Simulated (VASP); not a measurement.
A hop in Ge (diamond): Li between interstitial sites, in a supercell of 65 atoms with charge -1. Nudged elastic band with 3 images between relaxed ends, without a climbing image, so the barrier is a lower bound. All values below come from PBE GGA, VASP's PBE PAW potentials (set 64) (plane waves; VASP 6.6.1). Numerical set-up: PREC = Normal, LREAL = Auto, ISYM = 0, NELECT = 258.0, 400 eV cut-off, 1×1×1 Γ-centred mesh, Gaussian smearing of 0.050 eV, potentials Ge Li.

The cell is charged, with a uniform compensating background. Interstitial Li is a shallow donor in Ge, so charge -1 is a hypothetical state: in effect Li⁺ with two electrons in the host's conduction band, not a bound Li⁻. The supercell is sampled at Γ alone, which is coarse: total energies, pressure and levels can be off, energies of defects by several tenths of an eV.

First end (POSCAR):

```
LiGe64
1.0
    11.567396    0.000000    0.000000
     0.000000   11.567396    0.000000
     0.000000    0.000000   11.567396
Ge Li
64 1
Direct
     0.500524    0.998350    0.998444
     0.627747    0.123188    0.122684
     0.752215    0.250267    0.998128
     0.874706    0.375843    0.126452
     0.752018    0.998674    0.249631
     0.874379    0.126262    0.375966
     0.001047    0.998845    0.999085
     0.124077    0.125198    0.126175
     0.250051    0.248172    0.998942
     0.373758    0.376403    0.123869
     0.501558    0.499890    0.998540
     0.624383    0.625832    0.126044
     0.750704    0.749105    0.999272
     0.874050    0.876001    0.125777
     0.250801    0.998344    0.248773
     0.374294    0.124184    0.376253
     0.504685    0.245697    0.245150
     0.626271    0.376038    0.376417
     0.751493    0.499302    0.248444
     0.874384    0.625597    0.375825
     0.501867    0.998908    0.499669
     0.624839    0.125242    0.626685
     0.751406    0.248288    0.499897
     0.874127    0.376089    0.625631
     0.751487    0.998414    0.749316
     0.874398    0.125788    0.875977
     0.000469    0.498362    0.998227
     0.121413    0.629397    0.122351
     0.252221    0.750294    0.998208
     0.374826    0.875686    0.126668
     0.001093    0.248445    0.248720
     0.122828    0.375963    0.376219
     0.247332    0.503421    0.244884
     0.374259    0.627776    0.376693
     0.501789    0.748960    0.249093
     0.624211    0.876296    0.375864
     0.000566    0.998377    0.497978
     0.121120    0.122817    0.628964
     0.247586    0.244821    0.502873
     0.374873    0.375481    0.627965
     0.505702    0.503030    0.503106
     0.627859    0.629649    0.629146
     0.752283    0.750266    0.498052
     0.874987    0.875853    0.626222
     0.252075    0.998897    0.749797
     0.374408    0.126308    0.876431
     0.502054    0.248258    0.749873
     0.624241    0.376298    0.876000
     0.751967    0.498714    0.749794
     0.874228    0.626330    0.876277
     0.000412    0.749910    0.249414
     0.124667    0.875583    0.376068
     0.000830    0.499578    0.499759
     0.123892    0.625763    0.626756
     0.250142    0.748987    0.500139
     0.374076    0.876320    0.625566
     0.000208    0.250053    0.749360
     0.124469    0.375598    0.876000
     0.250728    0.499157    0.749429
     0.374332    0.625871    0.875852
     0.500220    0.750266    0.749569
     0.624385    0.875889    0.876126
     0.001268    0.749073    0.749497
     0.124396    0.876203    0.875935
     0.375681    0.375471    0.374529
```

Last end:

```
LiGe64
1.0
    11.567396    0.000000    0.000000
     0.000000   11.567396    0.000000
     0.000000    0.000000   11.567396
Ge Li
64 1
Direct
     0.501763    0.998914    0.999297
     0.624451    0.126561    0.125275
     0.751438    0.249004    0.998912
     0.874030    0.376732    0.124874
     0.750986    0.999651    0.248544
     0.873534    0.125354    0.376726
     0.000806    0.998591    0.999196
     0.124875    0.124543    0.125568
     0.250825    0.248723    0.999666
     0.374251    0.375910    0.125648
     0.500887    0.498924    0.999051
     0.624823    0.625217    0.125689
     0.750943    0.748937    0.999549
     0.873718    0.876380    0.125652
     0.251516    0.998236    0.249758
     0.374976    0.126170    0.375113
     0.501300    0.248922    0.248347
     0.624430    0.375319    0.375198
     0.751486    0.498480    0.249325
     0.874298    0.626404    0.375132
     0.501092    0.999129    0.499172
     0.625344    0.124890    0.625823
     0.751131    0.248967    0.499386
     0.873872    0.375828    0.626277
     0.751742    0.998232    0.749792
     0.874291    0.125846    0.876056
     0.001807    0.499091    0.999024
     0.123802    0.627030    0.125497
     0.251392    0.748723    0.998894
     0.374028    0.876590    0.125139
    -0.002000    0.245606    0.246178
     0.120212    0.372591    0.371891
     0.250950    0.499544    0.247822
     0.378162    0.630220    0.372814
     0.504513    0.752257    0.246927
     0.625591    0.877461    0.376624
     0.001821    0.998965    0.499218
     0.123834    0.126586    0.626105
     0.251512    0.247743    0.499029
     0.378878    0.372074    0.630296
     0.503089    0.498832    0.499473
     0.624235    0.627385    0.625997
     0.751570    0.748801    0.498967
     0.874003    0.876740    0.625114
     0.251155    0.999547    0.748739
     0.373675    0.125474    0.877066
     0.504785    0.245619    0.752979
     0.625335    0.377286    0.876566
     0.750922    0.499541    0.748354
     0.873310    0.625597    0.876770
     0.000544    0.749404    0.248357
     0.123603    0.875770    0.375385
    -0.000298    0.498665    0.499006
     0.120919    0.629242    0.630021
     0.251251    0.750356    0.499515
     0.374606    0.876671    0.626126
     0.000510    0.248492    0.749350
     0.123536    0.375008    0.876208
     0.251707    0.497875    0.751294
     0.374915    0.626702    0.875757
     0.501389    0.749733    0.749288
     0.624422    0.875982    0.876089
    -0.001782    0.752208    0.752690
     0.125295    0.877158    0.876608
     0.250367    0.499907    0.501246
```

### Question
Predict the energy profile and the barrier.

### Answer

| image | path length (Å) | E − E(first end) (eV) |
|---|---|---|
| 0 | 0.00 | 0.000 |
| 1 | 0.66 | 0.171 |
| 2 | 1.32 | 0.348 |
| 3 | 1.99 | 0.169 |
| 4 | 2.65 | 0.000 |
The highest image is number 2 (counting the first end as 0), 1.32 Å along the path. The barrier is 0.35 eV forward and 0.35 eV back; the ends differ by 0.00 eV.

The cell is a supercell with a defect, built from Ge (diamond): Li between interstitial sites, charge -1. The run is not spin-polarised, so no state with unpaired spins was tried.
